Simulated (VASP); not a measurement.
**BaTiO3: input slips in a band-gap run and what they do**

Aim: see how common mistakes in a band-structure run show up, on BaTiO3. The starting structure is a measured crystal structure from the Crystallography Open Database. Cell and atoms stay as given unless a step says otherwise.

Method: Kohn-Sham DFT with plane waves and PAW; LDA, in VASP 6.6.1.

### 1. The structure

The structure is cubic, space group Pm-3m (No. 221). Conventional cell: a = 4.006 Å, b = 4.006 Å, c = 4.006 Å, α = 90.00°, β = 90.00°, γ = 90.00°. Nearest to Ba lie 12 O at 2.83 Å. Nearest to Ti lie 6 O at 2.00 Å. Nearest to O lie 2 Ti at 2.00 Å and 4 Ba at 2.83 Å. Nearest to O lie 2 Ti at 2.00 Å and 4 Ba at 2.83 Å. Farther neighbours and most contacts between anions are not listed.

Coordinates:

```cif
data_structure
_symmetry_space_group_name_H-M 'P 1'
_symmetry_Int_Tables_number 1
_cell_length_a 4.0060
_cell_length_b 4.0060
_cell_length_c 8.0120
_cell_angle_alpha 90.000
_cell_angle_beta 90.000
_cell_angle_gamma 90.000
_cell_volume 128.58
loop_
_atom_site_label
_atom_site_type_symbol
_atom_site_fract_x
_atom_site_fract_y
_atom_site_fract_z
_atom_site_occupancy
Ba1 Ba 0.50000 0.50000 0.25000 1
Ba2 Ba 0.50000 0.50000 0.75000 1
Ti3 Ti 0.00000 0.00000 0.00000 1
Ti4 Ti 0.00000 0.00000 0.50000 1
O5 O 0.00000 0.00000 0.25000 1
O6 O 0.00000 0.00000 0.75000 1
O7 O 0.00000 0.50000 0.00000 1
O8 O 0.00000 0.50000 0.50000 1
O9 O 0.50000 0.00000 0.00000 1
O10 O 0.50000 0.00000 0.50000 1
```

### 2. Reference bands

INCAR reads:

```
SYSTEM = BaTiO3
PREC = Accurate
ENCUT = 460
EDIFF = 1E-06
NELM = 100
ISMEAR = 0
SIGMA = 0.03
LREAL = .FALSE.
ALGO = Normal
GGA = CA
NBANDS = 69
ISPIN = 2
MAGMOM = 0 0 1 -1 0 0 0 0 0 0
LASPH = .TRUE.
LMAXMIX = 4
LORBIT = 11
LWAVE = .FALSE.
LCHARG = .FALSE.
KPAR = 16
```

POSCAR reads:

```
BaTiO3
1.0
    4.0060000000      0.0000000000      0.0000000000
    0.0000000000      4.0060000000      0.0000000000
    0.0000000000      0.0000000000      8.0120000000
Ba Ti O
2 2 6
Direct
    0.5000000000      0.5000000000      0.2500000000
    0.5000000000      0.5000000000      0.7500000000
    0.0000000000      0.0000000000      0.0000000000
    0.0000000000      0.0000000000      0.5000000000
    0.0000000000      0.0000000000      0.2500000000
    0.0000000000      0.0000000000      0.7500000000
    0.0000000000      0.5000000000      0.0000000000
    0.0000000000      0.5000000000      0.5000000000
    0.5000000000      0.0000000000      0.0000000000
    0.5000000000      0.0000000000      0.5000000000
```

KPOINTS reads:

```
Automatic mesh
0
Gamma
6 6 4
0 0 0
```

KPOINTS_OPT reads:

```
Line mode
8
Line-mode
Reciprocal
  0.00000000   0.00000000   0.00000000 GAMMA
  0.00000000   0.50000000   0.00000000 X

  0.00000000   0.50000000   0.00000000 X
  0.50000000   0.50000000   0.00000000 M

  0.50000000   0.50000000   0.00000000 M
  0.00000000   0.00000000   0.00000000 GAMMA

  0.00000000   0.00000000   0.00000000 GAMMA
  0.00000000   0.00000000   0.50000000 Z

  0.00000000   0.00000000   0.50000000 Z
  0.00000000   0.50000000   0.50000000 R

  0.00000000   0.50000000   0.50000000 R
  0.50000000   0.50000000   0.50000000 A

  0.50000000   0.50000000   0.50000000 A
  0.00000000   0.00000000   0.50000000 Z

  0.00000000   0.50000000   0.00000000 X
  0.00000000   0.50000000   0.50000000 R

  0.50000000   0.50000000   0.00000000 M
  0.50000000   0.50000000   0.50000000 A
```

The projector-augmented-wave data sets are Ba_sv, Ti_sv and O (LDA family, release 64).

The run is started by

```console
$ mpirun -np 16 vasp_std
```

The program printed:

```text
[banner, memory and clock lines left out]
running   16 mpi-ranks, on    1 nodes
 distrk:  each k-point on    1 cores,   16 groups
 distr:  one band on    1 cores,    1 groups

 POSCAR found type information on POSCAR BaTiO
 POSCAR found :  3 types and      10 ions
|                                                                             |
|           W    W    AA    RRRRR   N    N  II  N    N   GGGG   !!!           |
|           W    W   A  A   R    R  NN   N  II  NN   N  G    G  !!!           |
|           W    W  A    A  R    R  N N  N  II  N N  N  G       !!!           |
|           W WW W  AAAAAA  RRRRR   N  N N  II  N  N N  G  GGG   !            |
|           WW  WW  A    A  R   R   N   NN  II  N   NN  G    G                |
|           W    W  A    A  R    R  N    N  II  N    N   GGGG   !!!           |
|                                                                             |
|     For optimal performance we recommend to set                             |
|       NCORE = 2 up to number-of-cores-per-socket                            |
|     NCORE specifies how many cores store one orbital (NPAR=cpu/NCORE).      |
|     This setting can greatly improve the performance of VASP for DFT.       |
|     The default, NCORE=1 might be grossly inefficient on modern             |
|     multi-core architectures or massively parallel machines. Do your        |
|     Unfortunately you need to use the default for GW and RPA                |
|     calculations (for HF NCORE is supported but not extensively tested      |
|     yet).                                                                   |
|                                                                             |

 LDA part: xc-table for (Slater(with rela. corr.)+CA(PZ))
 , standard interpolation
 POSCAR, INCAR and KPOINTS ok, starting setup
 FFT: planning ... GRIDC
 FFT: planning ... GRID_SOFT
 FFT: planning ... GRID
 WAVECAR not read
 entering main loop
       N       E                     dE             d eps       ncg     rms          rms(c)
DAV:   1     0.806717499060E+03    0.80672E+03   -0.34242E+04  8280   0.114E+03
DAV:   2    -0.196254410383E+01   -0.80868E+03   -0.73470E+03  8741   0.342E+02
DAV:   3    -0.102575709131E+03   -0.10061E+03   -0.97825E+02 10215   0.126E+02
DAV:   4    -0.109111749053E+03   -0.65360E+01   -0.64914E+01 12048   0.267E+01
DAV:   5    -0.109320322715E+03   -0.20857E+00   -0.20838E+00 11302   0.428E+00    0.334E+01
DAV:   6    -0.893268867930E+02    0.19993E+02   -0.44088E+01 10917   0.529E+01    0.145E+01
DAV:   7    -0.887202139672E+02    0.60667E+00   -0.10314E+01  9996   0.208E+01    0.101E+01
DAV:   8    -0.882427208337E+02    0.47749E+00   -0.87219E-01 10798   0.658E+00    0.463E+00
DAV:   9    -0.882834882842E+02   -0.40767E-01   -0.35115E-01 12358   0.340E+00    0.237E+00
DAV:  10    -0.882238296135E+02    0.59659E-01   -0.16485E-01  9893   0.393E+00    0.875E-01
DAV:  11    -0.882139916585E+02    0.98380E-02   -0.14231E-02 10714   0.821E-01    0.170E-01
DAV:  12    -0.882138624984E+02    0.12916E-03   -0.22934E-03 10895   0.252E-01    0.946E-02
DAV:  13    -0.882138602846E+02    0.22138E-05   -0.30322E-04 10681   0.123E-01    0.569E-02
DAV:  14    -0.882138347067E+02    0.25578E-04   -0.11731E-04 11416   0.922E-02    0.239E-02
DAV:  15    -0.882138307142E+02    0.39925E-05   -0.15643E-05 10426   0.282E-02    0.672E-03
DAV:  16    -0.882138304919E+02    0.22231E-06   -0.14758E-06  8750   0.578E-03
   1 F= -.88213830E+02 E0= -.88213830E+02  d E =-.152612E-28  mag=     0.0000
 Start KPOINTS_OPT (optional k-point list driver)
k-point batch [1-30\72]
       N       E                     dE             ncg
DAV:   1     0.134976631687E+04   -0.37204E+05     8280
DAV:   2    -0.212901041184E+05   -0.22640E+05     8704
DAV:   3    -0.242440328750E+05   -0.29539E+04    10820
DAV:   4    -0.244064279462E+05   -0.16240E+03    11616
DAV:   5    -0.244134137131E+05   -0.69858E+01    11083
DAV:   6    -0.244135371721E+05   -0.12346E+00    10898
DAV:   7    -0.244135403855E+05   -0.32134E-02    10618
DAV:   8    -0.244135404962E+05   -0.11071E-03     9599
DAV:   9    -0.244135405005E+05   -0.43421E-05     6934
DAV:  10    -0.244135405008E+05   -0.28493E-06     6234
[...]
k-point batch [61-72\72]
       N       E                     dE             ncg
DAV:   1     0.359155036191E+05   -0.28342E+05     3312
DAV:   2     0.267002837526E+05   -0.92152E+04     3464
DAV:   3     0.254877849073E+05   -0.12125E+04     4468
DAV:   4     0.254224417500E+05   -0.65343E+02     4632
DAV:   5     0.254201509779E+05   -0.22908E+01     4470
DAV:   6     0.254201115597E+05   -0.39418E-01     4563
DAV:   7     0.254201111491E+05   -0.41059E-03     4494
DAV:   8     0.254201111419E+05   -0.72159E-05     3969
DAV:   9     0.254201111418E+05   -0.91102E-07     2681
```

Run time: 79 s. Hardware: 16 MPI ranks of Intel Xeon Platinum 8259CL at 2.50GHz (Skylake/Cascade Lake), shared host; peak memory 10 GiB; 21 min of CPU time.

Lines that name or quote the potential files are left out of all logs, and their timing lines are given in words.

From OUTCAR (step 2):

```text
ion  position               nearest neighbor table
   1  0.500  0.500  0.250-   5 2.83   7 2.83   8 2.83   9 2.83  10 2.83   5 2.83   9 2.83  10 2.83
                             5 2.83   7 2.83   8 2.83   5 2.83   3 3.47   4 3.47   4 3.47   4 3.47
   2  0.500  0.500  0.750-   6 2.83   7 2.83   8 2.83   9 2.83  10 2.83   6 2.83   9 2.83  10 2.83
                             6 2.83   7 2.83   8 2.83   6 2.83   3 3.47   4 3.47   4 3.47   4 3.47
   3  0.000  0.000  0.000-   5 2.00   6 2.00   7 2.00   9 2.00   7 2.00   9 2.00   1 3.47   2 3.47
                             1 3.47   1 3.47   2 3.47   2 3.47   1 3.47   2 3.47
   4  0.000  0.000  0.500-   5 2.00   6 2.00   8 2.00  10 2.00   8 2.00  10 2.00   1 3.47   2 3.47
                             1 3.47   1 3.47   2 3.47   2 3.47   1 3.47   2 3.47
   5  0.000  0.000  0.250-   3 2.00   4 2.00   1 2.83   1 2.83   1 2.83   1 2.83
   6  0.000  0.000  0.750-   3 2.00   4 2.00   2 2.83   2 2.83   2 2.83   2 2.83
   7  0.000  0.500  0.000-   3 2.00   3 2.00   1 2.83   2 2.83   1 2.83   2 2.83
   8  0.000  0.500  0.500-   4 2.00   4 2.00   1 2.83   2 2.83   1 2.83   2 2.83
   9  0.500  0.000  0.000-   3 2.00   3 2.00   1 2.83   1 2.83   2 2.83   2 2.83
  10  0.500  0.000  0.500-   4 2.00   4 2.00   1 2.83   1 2.83   2 2.83   2 2.83

  LATTYP: Found a simple tetragonal cell.
 ALAT       =     4.0060000000
 C/A-ratio  =     2.0000000000

 Subroutine GETGRP returns: Found 16 space group operations
 (whereof 16 operations were pure point group operations)

The static configuration has the point symmetry D_4h.

 Found     30 irreducible k-points:

   k-points           NKPTS =     30   k-points in BZ     NKDIM =     30   number of bands    NBANDS=     69

   dimension x,y,z NGX =    28 NGY =   28 NGZ =   56
   dimension x,y,z NGXF=    56 NGYF=   56 NGZF=  112

   ENCUT  =  460.0 eV  33.81 Ry    5.81 a.u.   7.01  7.01 14.01*2*pi/ulx,y,z

   NELECT =      80.0000    total number of electrons

 k-points in reciprocal lattice and weights: Automatic mesh
   0.00000000  0.00000000  0.00000000       0.007
   0.16666667  0.00000000  0.00000000       0.028
   0.33333333  0.00000000  0.00000000       0.028
   0.50000000  0.00000000  0.00000000       0.014
   0.16666667  0.16666667  0.00000000       0.028
   0.33333333  0.16666667  0.00000000       0.056
   0.50000000  0.16666667  0.00000000       0.028
   0.33333333  0.33333333  0.00000000       0.028
   0.50000000  0.33333333  0.00000000       0.028
[...]
0.50000000  0.33333333  0.50000000       0.028
   0.50000000  0.50000000  0.50000000       0.007

 average (electrostatic) potential at core
       1 -32.2313       2 -32.2313       3 -77.1698       4 -77.1698       5 -70.8835
       6 -70.8835       7 -70.8828       8 -70.8828       9 -70.8828      10 -70.8828

 E-fermi :   3.7299

 spin component 1
 k-point     1 :       0.0000    0.0000    0.0000
  band No.  band energies     occupation
    ...
     36       2.7785      1.00000
     37       2.7785      1.00000
     38       3.3573      1.00000
     39       3.3573      1.00000
     40       3.3573      1.00000
     41       5.1536      0.00000
     42       5.1536      0.00000
     43       5.1536      0.00000
     44       5.3175      0.00000
     45       6.9459      0.00000
    ...

 k-point     2 :       0.1667    0.0000    0.0000
  band No.  band energies     occupation
    ...
     36       2.4491      1.00000
     37       2.6122      1.00000
     38       2.7223      1.00000
     39       3.1686      1.00000
     40       3.1686      1.00000
     41       5.1932      0.00000
     42       5.6952      0.00000
     43       5.6952      0.00000
     44       5.7938      0.00000
     45       6.9467      0.00000
    ...

 k-point     3 :       0.3333    0.0000    0.0000
  band No.  band energies     occupation
    ...
     36       2.3661      1.00000
     37       2.4675      1.00000
     38       2.8936      1.00000
     39       2.8937      1.00000
     40       3.2360      1.00000
     41       5.2750      0.00000
     42       6.5589      0.00000
     43       6.5590      0.00000
     44       6.5891      0.00000
     45       6.9507      0.00000
    ...

 k-point     4 :       0.5000    0.0000    0.0000
  band No.  band energies     occupation
    ...
     36       2.6305      1.00000
     37       2.6305      1.00000
     38       2.7782      1.00000
     39       2.7783      1.00000
     40       3.4092      1.00000
     41       5.3175      0.00000
     42       6.9460      0.00000
     43       6.9460      0.00000
     44       6.9531      0.00000
     45       6.9532      0.00000
    ...

 k-point     5 :       0.1667    0.1667    0.0000
  band No.  band energies     occupation
    ...
     36       2.4548      1.00000
     37       2.5540      1.00000
     38       2.5826      1.00000
     39       2.9294      1.00000
     40       3.0301      1.00000
     41       5.6561      0.00000
     42       5.7784      0.00000
     43       5.9590      0.00000
     44       6.1309      0.00000
     45       7.0089      0.00000
    ...

 k-point     6 :       0.3333    0.1667    0.0000
  band No.  band energies     occupation
    ...
     36       2.5899      1.00000
     37       2.5919      1.00000
     38       2.6585      1.00000
     39       2.8261      1.00000
     40       3.2288      1.00000
     41       5.7636      0.00000
     42       6.5684      0.00000
     43       6.6179      0.00000
     44       6.7793      0.00000
     45       7.0746      0.00000
    ...

  Total       -6.4590885     -6.4590885     -6.4606186      0.0000000      0.0000000      0.0000000
  in kB      -80.4857490    -80.4857490    -80.5048144      0.0000000      0.0000000      0.0000000
  external PRESSURE =     -80.4921041 kB  Pullay stress =       0.0000000 kB

  energy-cutoff  :      460.00
  volume of cell :      128.58
      direct lattice vectors                 reciprocal lattice vectors
     4.006000000  0.000000000  0.000000000     0.249625562  0.000000000  0.000000000
     0.000000000  4.006000000  0.000000000     0.000000000  0.249625562  0.000000000
     0.000000000  0.000000000  8.012000000     0.000000000  0.000000000  0.124812781

 POSITION                                       TOTAL-FORCE (eV/Angst)
 -----------------------------------------------------------------------------------
      2.00300      2.00300      2.00300        -0.000000     -0.000000      0.000000
      2.00300      2.00300      6.00900        -0.000000     -0.000000     -0.000000
      0.00000      0.00000      0.00000        -0.000000     -0.000000     -0.000000
      0.00000      0.00000      4.00600        -0.000000     -0.000000     -0.000000
      0.00000      0.00000      2.00300        -0.000000     -0.000000     -0.000000
      0.00000      0.00000      6.00900        -0.000000     -0.000000     -0.000000
      0.00000      2.00300      0.00000        -0.000000      0.000000     -0.000000
      0.00000      2.00300      4.00600        -0.000000      0.000000     -0.000000
      2.00300      0.00000      0.00000         0.000000     -0.000000     -0.000000
      2.00300      0.00000      4.00600         0.000000     -0.000000     -0.000000
 -----------------------------------------------------------------------------------
    total drift:                               -0.000000     -0.000000     -0.000000

  FREE ENERGIE OF THE ION-ELECTRON SYSTEM (eV)
  ---------------------------------------------------
  free  energy   TOTEN  =       -88.2138304919 eV

  energy  without entropy=      -88.2138304919  energy(sigma->0) =      -88.21383049

 total charge
# of ion       s       p       d       tot
------------------------------------------
    1        2.005   5.635   0.336   7.976
    2        2.005   5.635   0.336   7.976
    3        2.212   6.274   1.718  10.204
    4        2.212   6.274   1.718  10.204
    5        1.559   3.444   0.000   5.004
    6        1.559   3.444   0.000   5.004
    7        1.559   3.444   0.000   5.004
    8        1.559   3.444   0.000   5.004
    9        1.559   3.444   0.000   5.004
   10        1.559   3.444   0.000   5.004
--------------------------------------------------
tot         17.788  44.484   4.109  66.382

 magnetization (x)
# of ion       s       p       d       tot
------------------------------------------
    1        0.000   0.000   0.000   0.000
    2        0.000   0.000   0.000   0.000
    3       -0.000   0.000  -0.000  -0.000
    4        0.000  -0.000   0.000   0.000
    5        0.000   0.000   0.000   0.000
    6        0.000   0.000   0.000   0.000
    7       -0.000  -0.000   0.000  -0.000
    8        0.000   0.000   0.000   0.000
    9       -0.000  -0.000   0.000  -0.000
   10        0.000   0.000   0.000   0.000
--------------------------------------------------
tot          0.000   0.000   0.000   0.000

[... 1 further part left out ...]
```

The moments of the start collapse, so the state is non-magnetic; other starts or orders were not tried. At this level the cell is under a tension of 8.0 GPa, so at these settings it is away from equilibrium.

The reference gap is 1.652 eV.

[end of part 1 of 3]

[Lines on the potential files, build, host, timing and source positions are cut from VASP's logs without a mark.]

[Logs are printed without paths, hosts, clocks, repeated set-up lines and the standing remarks that a program may print on its own settings, such as how far it seeks lower states.]

[Hosts, paths, dates, database ids (printed as entryN), source tags and the programs' standing remarks are cut or masked in the printed files.]
